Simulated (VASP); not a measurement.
# Sr2FeO4 (I4/mmm) in VASP: single point with r2SCAN

Aim: the single point of Sr2FeO4 with r2SCAN.

Everything below comes from runs of VASP 6.6.1. Logs are shortened: lines on timing, memory, paths and dates and some standing lists are left out, and cuts for length are marked.

**1. The cell of the first run**

It takes space group I4/mmm (No. 139, tetragonal). The conventional cell has a = 3.782 Å, b = 3.782 Å, c = 12.389 Å, α = 90.00°, β = 90.00°, γ = 90.00°. Within 3.3 Å of Sr (site symmetry 4mm) lie 9 O at 2.45 to 2.68 Å and 4 Fe at 3.22 Å. Within 2.5 Å of Fe (site symmetry 4/mmm) lie 6 O at 1.89 to 1.96 Å. O (site symmetry mmm) has 2 Fe at 1.89 Å within 2.5 Å. O (site symmetry 4mm) has 1 Fe at 1.96 Å and 5 Sr at 2.45 to 2.68 Å and 4 O at 2.72 Å within 2.8 Å.

**2. Single point, r2SCAN**

Contents of POSCAR:

```
Sr2FeO4
1.0
    0.0000000000      3.7820045200      0.0000000000
    3.7820045200      0.0000000000      0.0000000000
    1.8910022600      1.8910022600     -6.1944248000
Sr Fe O
2 1 4
Direct
    0.3553800000      0.3553800000      0.2892400000
    0.6446200000      0.6446200000      0.7107600000
    0.0000000000      0.0000000000      0.0000000000
    0.5000000000      0.0000000000      0.0000000000
    0.0000000000      0.5000000000      0.0000000000
    0.1579000000      0.1579000000      0.6842000000
    0.8421000000      0.8421000000      0.3158000000
```

Contents of INCAR.step1:

```
ALGO     = Normal         # electronic algorithm
EDIFF    = 1E-5           # SCF threshold, eV
ENCUT    = 660            # plane-wave cutoff, eV
GGA      = PE             # functional
GGA_COMPAT= False        
ISMEAR   = -1             # smearing method
LASPH    = True           # aspherical terms in the spheres
LCHARG   = False          # write CHGCAR
LREAL    = False          # projectors in reciprocal space
LWAVE    = True           # write WAVECAR
NBANDS   = 35             # bands
NELM     = 120            # most SCF steps
PREC     = Accurate       # precision mode
SIGMA    = 0.1            # smearing width, eV
```

Contents of INCAR.step2:

```
ALGO     = Normal         # electronic algorithm
EDIFF    = 1E-6           # SCF threshold, eV
ENCUT    = 660            # plane-wave cutoff, eV
GGA_COMPAT= False        
ISIF     = 2              # what is computed and relaxed
ISMEAR   = -1             # smearing method
ISTART   = 1            
LASPH    = True           # aspherical terms in the spheres
LCHARG   = True           # write CHGCAR
LELF     = True           # ELF
LMIXTAU  = True         
LREAL    = False          # projectors in reciprocal space
LVHAR    = True         
LWAVE    = False          # write WAVECAR
METAGGA  = R2SCAN         # meta-GGA
NBANDS   = 35             # bands
NELM     = 120            # most SCF steps
PREC     = Accurate       # precision mode
SIGMA    = 0.1            # smearing width, eV
```

Contents of KPOINTS:

```
k-points
0
Gamma
  5 5 5
```

Potentials or basis: VASP PAW PBE potentials, release 64 (Sr_sv, Fe, O).

Started as:

```console
cat potpaw_PBE.64/Sr_sv/POTCAR potpaw_PBE.64/Fe/POTCAR potpaw_PBE.64/O/POTCAR > POTCAR
cp INCAR.step1 INCAR
mpirun -np 1 vasp_std > vasp.out
cp INCAR.step2 INCAR
mpirun -np 1 vasp_std > vasp.out
```

OUTCAR:

```text
EDIFF = 1E-6
   ENCUT = 660
   ISIF = 2
   ISMEAR = -1
   ISTART = 1
   LASPH = True
   LREAL = False
   METAGGA = R2SCAN
   NELM = 120
   PREC = Accurate

 ion  position               nearest neighbor table
   1  0.355  0.355  0.289-   6 2.45   5 2.60   4 2.60   4 2.60   5 2.60   7 2.68   7 2.68   7 2.68
                             7 2.68   3 3.22   3 3.22   3 3.22   3 3.22   2 3.58   2 3.74   2 3.74
   2  0.645  0.645  0.711-   7 2.45   5 2.60   4 2.60   4 2.60   5 2.60   6 2.68   6 2.68   6 2.68
                             6 2.68   3 3.22   3 3.22   3 3.22   3 3.22   1 3.58   1 3.74   1 3.74
   3  0.000  0.000  0.000-   4 1.89   5 1.89   5 1.89   4 1.89   6 1.96   7 1.96   1 3.22   2 3.22
                             1 3.22   2 3.22   1 3.22   2 3.22   2 3.22   1 3.22
   4  0.500  0.000  0.000-   3 1.89   3 1.89   1 2.60   2 2.60   1 2.60   2 2.60
   5  0.000  0.500  0.000-   3 1.89   3 1.89   1 2.60   2 2.60   2 2.60   1 2.60
   6  0.158  0.158  0.684-   3 1.96   1 2.45   2 2.68   2 2.68   2 2.68   2 2.68
   7  0.842  0.842  0.316-   3 1.96   2 2.45   1 2.68   1 2.68   1 2.68   1 2.68

  LATTYP: Found a body centered tetragonal cell.
 ALAT       =     3.7820045200
 C/A-ratio  =     3.2757363283

  Lattice vectors:

 A1 = (  -1.8910022600,   1.8910022600,   6.1944248000)
 A2 = (   1.8910022600,  -1.8910022600,   6.1944248000)
 A3 = (   1.8910022600,   1.8910022600,  -6.1944248000)

Analysis of symmetry for initial positions (statically):
=====================================================================
 Subroutine PRICEL returns:
 Original cell was already a primitive cell.

 Routine SETGRP: Setting up the symmetry group for a
 body centered tetragonal supercell.

 Subroutine GETGRP returns: Found 16 space group operations
 (whereof 16 operations were pure point group operations)
 out of a pool of 16 trial point group operations.

The static configuration has the point symmetry D_4h.

Analysis of symmetry for dynamics (positions and initial velocities):
=====================================================================
 Subroutine PRICEL returns:
 Original cell was already a primitive cell.

 Routine SETGRP: Setting up the symmetry group for a
 body centered tetragonal supercell.

 Subroutine GETGRP returns: Found 16 space group operations
 (whereof 16 operations were pure point group operations)
 out of a pool of 16 trial point group operations.

The dynamic configuration has the point symmetry D_4h.

 Subroutine INISYM returns: Found 16 space group operations
 (whereof 16 operations are pure point group operations),
 and found     1 'primitive' translations

----------------------------------------------------------------------------------------

                                     Primitive cell

  volume of cell :      88.6023

  direct lattice vectors                    reciprocal lattice vectors
     0.000000000  3.782004520  0.000000000     0.000000000  0.264410049  0.080717745
     3.782004520  0.000000000  0.000000000     0.264410049  0.000000000  0.080717745
     1.891002260  1.891002260 -6.194424800     0.000000000  0.000000000 -0.161435490

  length of vectors
     3.782004520  3.782004520  6.747049555     0.276456196  0.276456196  0.161435490

  position of ions in fractional coordinates (direct lattice)
     0.355380000  0.355380000  0.289240000
     0.644620000  0.644620000  0.710760000
     0.000000000  0.000000000  0.000000000
     0.500000000  0.000000000  0.000000000
     0.000000000  0.500000000  0.000000000
     0.157900000  0.157900000  0.684200000
     0.842100000  0.842100000  0.315800000

  ion indices of the primitive-cell ions
   primitive index   ion index
                 1           1
                 2           2
                 3           3
                 4           4
                 5           5
                 6           6
                 7           7

----------------------------------------------------------------------------------------

 KPOINTS: k-points

Automatic generation of k-mesh.
 Grid dimensions read from file:
 generate k-points for:    5    5    5

 Generating k-lattice:

  Cartesian coordinates                     Fractional coordinates (reciprocal lattice)
     0.000000000  0.052882010  0.016143549     0.200000000  0.000000000  0.000000000
     0.052882010  0.000000000  0.016143549     0.000000000  0.200000000  0.000000000
     0.000000000  0.000000000 -0.032287098     0.000000000  0.000000000  0.200000000

  Length of vectors
     0.055291239  0.055291239  0.032287098

  Shift w.r.t. Gamma in fractional coordinates (k-lattice)
     0.000000000  0.000000000  0.000000000

 Subroutine IBZKPT returns following result:
 ===========================================

 Found     18 irreducible k-points:

 Following reciprocal coordinates:
            Coordinates               Weight
  0.000000  0.000000  0.000000      1.000000
  0.200000  0.000000 -0.000000      8.000000
  0.400000  0.000000 -0.000000      8.000000
  0.200000  0.200000 -0.000000      8.000000
  0.400000  0.200000 -0.000000     16.000000
 -0.400000  0.200000  0.000000     16.000000
[... 10 lines left out ...]
  0.000000  0.000000  0.400000      2.000000
 -0.200000  0.000000  0.400000      4.000000
   k-points           NKPTS =     18   k-points in BZ     NKDIM =     18   number of bands    NBANDS=     35
   number of dos      NEDOS =    301   number of ions     NIONS =      7
   total plane-waves  NPLWV =  61440
   dimension x,y,z NGX =    32 NGY =   32 NGZ =   60
   dimension x,y,z NGXF=    64 NGYF=   64 NGZF=  120
   ions per type =               2   1   4
   NGX,Y,Z   is equivalent  to a cutoff of  14.07, 14.07, 14.78 a.u.
   NGXF,Y,Z  is equivalent  to a cutoff of  28.13, 28.13, 29.57 a.u.
 SYSTEM =  unknown system
   PREC   = accura    normal or accurate (medium, high low for compatibility)
   ISTART =      1    job   : 0-new  1-cont  2-samecut
   ICHARG =      0    charge: 1-file 2-atom 10-const
   ISPIN  =      1    spin polarized calculation?
   LNONCOLLINEAR =      F non collinear calculations
   LSORBIT =      F    spin-orbit coupling
   LASPH  =      T    aspherical Exc in radial PAW
   ENCUT  =  660.0 eV  48.51 Ry    6.96 a.u.   7.92  7.92 14.13*2*pi/ulx,y,z
   NELM   =    120;   NELMIN=  2; NELMDL=  0     # of ELM steps
   EDIFF  = 0.1E-05   stopping-criterion for ELM
   LREAL  =      F    real-space projection
   EDIFFG = 0.1E-04   stopping-criterion for IOM
   NSW    =      0    number of steps for IOM
   IBRION =     -1    ionic relax: 0-MD 1-quasi-New 2-CG
   NFREE  =      0    steps in history (QN), initial steepest desc. (CG)
   ISIF   =      2    stress and relaxation
   ISYM   =      2    0-nonsym 1-usesym 2-fastsym
   POTIM  = 0.5000    time-step for ionic-motion
   TEBEG  =    0.0;   TEEND  =   0.0 temperature during run
   PSTRESS=    0.0 pullay stress
   NELECT =      52.0000    total number of electrons
   NUPDOWN=      -1.0000    fix difference up-down
   EMIN   =  10.00;   EMAX   =-10.00  energy-range for DOS
   EFERMI =   0.00;   METHOD = LEGACY
   ISMEAR =    -1;   SIGMA  =   0.10  broadening in eV -4-tet -1-fermi 0-gaus
   EFERMI_NEDOS =   21; number of points for ismear=-14 and -15
   IALGO  =     38    algorithm
   IMIX   =      4    mixing-type and parameters
     AMIX     =   0.40;   BMIX     =  1.00
     AMIX_MAG =   1.60;   BMIX_MAG =  1.00
  volume/ion in A,a.u.               =      12.66        85.42
  Fermi-wavevector in a.u.,A,eV,Ry     =   1.370653  2.590159 25.561132  1.878690
  Thomas-Fermi vector in A             =   2.496420
   LORBIT       =      0    0 simple, 1 ext, 2 COOP (PROOUT), +10 PAW based schemes
   METAGGA = R2SCAN    functional components
   LHFCALC =     F    Hartree Fock is set to
   AEXX    =    0.0000 exact exchange contribution
   IVDW    =     0    specifies the selected vdW correction
   LEPSILON=     F    determine dielectric tensor
   LRPA    =     F    only Hartree local field effects (RPA)
 non-spin polarized calculation
  energy-cutoff  :      660.00
  volume of cell :       88.60
 maximum number of plane-waves:      3433
   NGX = 15   NGY = 15   NGZ = 29

 number of electron      51.9999990 magnetization

 Free energy of the ion-electron system (eV)
  ---------------------------------------------------
  ext. energy  EPLUGINS =         0.00000000
  ---------------------------------------------------
  free energy    TOTEN  =       -84.67642759 eV

  energy without entropy =      -84.43513785  energy(sigma->0) =      -84.55578272

 E-fermi :   2.8701     XC(G=0): -11.6303

 val. band max:        2.8673386320   @ k =  -0.4000   0.0000   0.2000
 cond. band min:       2.8799192355   @ k =   0.4000   0.0000  -0.0000
 fundamental gap:      0.0125806035
 Fermi energy:         2.8700500254

 k-point     1 :       0.0000    0.0000    0.0000
  band No.  band energies     occupation
      1     -31.0902      2.00000
      2     -30.9862      2.00000
      3     -16.9582      2.00000
      4     -15.5058      2.00000
      5     -14.8538      2.00000
      6     -14.5793      2.00000
[... 27 lines left out ...]
     34      10.6361      0.00000
     35      10.6361      0.00000

 k-point     2 :       0.2000    0.0000   -0.0000
  band No.  band energies     occupation
      1     -31.0694      2.00000
      2     -30.9842      2.00000
      3     -16.8222      2.00000
      4     -15.6363      2.00000
      5     -14.9249      2.00000
      6     -14.7513      2.00000
[... 27 lines left out ...]
     34      10.8729      0.00000
     35      11.2059      0.00000

 k-point     3 :       0.4000    0.0000   -0.0000
  band No.  band energies     occupation
      1     -31.0293      2.00000
      2     -30.9872      2.00000
      3     -16.5828      2.00000
      4     -15.9259      2.00000
      5     -15.0163      2.00000
      6     -14.8526      2.00000
[... 27 lines left out ...]
     34      11.6305      0.00000
     35      11.9962      0.00000

 k-point     4 :       0.2000    0.2000   -0.0000
  band No.  band energies     occupation
      1     -31.0474      2.00000
      2     -30.9844      2.00000
      3     -16.7081      2.00000
      4     -15.6800      2.00000
      5     -14.9659      2.00000
      6     -14.7461      2.00000
[... 27 lines left out ...]
     34      11.4511      0.00000
     35      11.7678      0.00000

 k-point     5 :       0.4000    0.2000   -0.0000
  band No.  band energies     occupation
      1     -31.0125      2.00000
      2     -30.9838      2.00000
      3     -16.4531      2.00000
      4     -15.8949      2.00000
      5     -14.9410      2.00000
      6     -14.7584      2.00000
[... 410 lines left out ...]
 k-point    16 :      -0.2000   -0.2000    0.2000
  band No.  band energies     occupation
      1     -31.0297      2.00000
      2     -31.0023      2.00000
      3     -16.7647      2.00000
      4     -15.6827      2.00000
      5     -14.8957      2.00000
      6     -14.6340      2.00000
[... 27 lines left out ...]
     34      11.2826      0.00000
     35      11.8212      0.00000

 k-point    17 :       0.0000    0.0000    0.4000
  band No.  band energies     occupation
      1     -31.0616      2.00000
      2     -31.0154      2.00000
      3     -17.0250      2.00000
      4     -15.5059      2.00000
      5     -14.7246      2.00000
      6     -14.4539      2.00000
[... 27 lines left out ...]
     34      11.2782      0.00000
     35      11.2785      0.00000

 k-point    18 :      -0.2000    0.0000    0.4000
  band No.  band energies     occupation
      1     -31.0388      2.00000
      2     -31.0152      2.00000
      3     -16.9079      2.00000
      4     -15.6128      2.00000
      5     -14.8493      2.00000
      6     -14.5744      2.00000
[... 27 lines left out ...]
     34      11.2790      0.00000
     35      11.5813      0.00000

------------------------ aborting loop because EDIFF is reached ----------------------------------------

  FORCE on cell =-STRESS in cart. coord.  units (eV):
  Direction    XX          YY          ZZ          XY          YZ          ZX
  --------------------------------------------------------------------------------------
  -------------------------------------------------------------------------------------
  Total       -2.1059680     -2.1059680      0.8909913      0.0000000      0.0000000      0.0000000
  in kB      -38.0817826    -38.0817826     16.1116109      0.0000000      0.0000000      0.0000000
  external PRESSURE =     -20.0173181 kB  Pullay stress =       0.0000000 kB

 VOLUME and BASIS-vectors are now :
 -----------------------------------------------------------------------------
  energy-cutoff  :      660.00
  volume of cell :       88.60
      direct lattice vectors                 reciprocal lattice vectors
     0.000000000  3.782004520  0.000000000     0.000000000  0.264410049  0.080717745
     3.782004520  0.000000000  0.000000000     0.264410049  0.000000000  0.080717745
     1.891002260  1.891002260 -6.194424800     0.000000000  0.000000000 -0.161435490

 POSITION                                       TOTAL-FORCE (eV/Angst)
 -----------------------------------------------------------------------------------
      1.89100      1.89100     -1.79168         0.000000      0.000000      0.125669
      3.78200      3.78200     -4.40275        -0.000000     -0.000000     -0.125669
      0.00000      0.00000      0.00000         0.000000      0.000000      0.000000
      0.00000      1.89100      0.00000        -0.000000      0.000000      0.000000
      1.89100      0.00000      0.00000        -0.000000     -0.000000      0.000000
      1.89100      1.89100     -4.23823        -0.000000     -0.000000     -0.213135
      3.78200      3.78200     -1.95620         0.000000      0.000000      0.213135
 -----------------------------------------------------------------------------------
    total drift:                                0.000000      0.000000      0.000000

  FREE ENERGIE OF THE ION-ELECTRON SYSTEM (eV)
  ---------------------------------------------------
  free  energy   TOTEN  =       -84.6764275914 eV

  energy  without entropy=      -84.4351378496  energy(sigma->0) =      -84.55578272
```

It took 5.9 min on 1 thread of Intel Xeon 8481C, shared host; peak memory 0.3 GiB.

Results:

* Free energy: -84.6764 eV
* Pressure: -2.0 GPa
* Largest force: 0.213 eV/Å
* Band gap on the k mesh: zero (bands 26 and 27 overlap by 0.53 eV)

Forces on the atoms (eV/Å):
```
Sr   0.000  0.000  0.126
Sr   0.000  0.000 -0.126
Fe   0.000  0.000  0.000
O    0.000  0.000  0.000
O    0.000  0.000  0.000
O    0.000  0.000 -0.213
O    0.000  0.000  0.213
```

Stress tensor (GPa, compression positive):
```
-3.81  0.00  0.00
 0.00 -3.81  0.00
 0.00  0.00  1.61
```

Caveat: the stress differs along the axes, from -4 to 2 GPa; the PAW data sets were made with another functional, which shifts forces and pressure a little; the run has no spin polarisation; semilocal functionals often make such compounds metallic where correlation or magnetic order opens a gap, which also shifts bond lengths. Spin polarisation is off, so any magnetic state and its effect on volume and gap are missing.
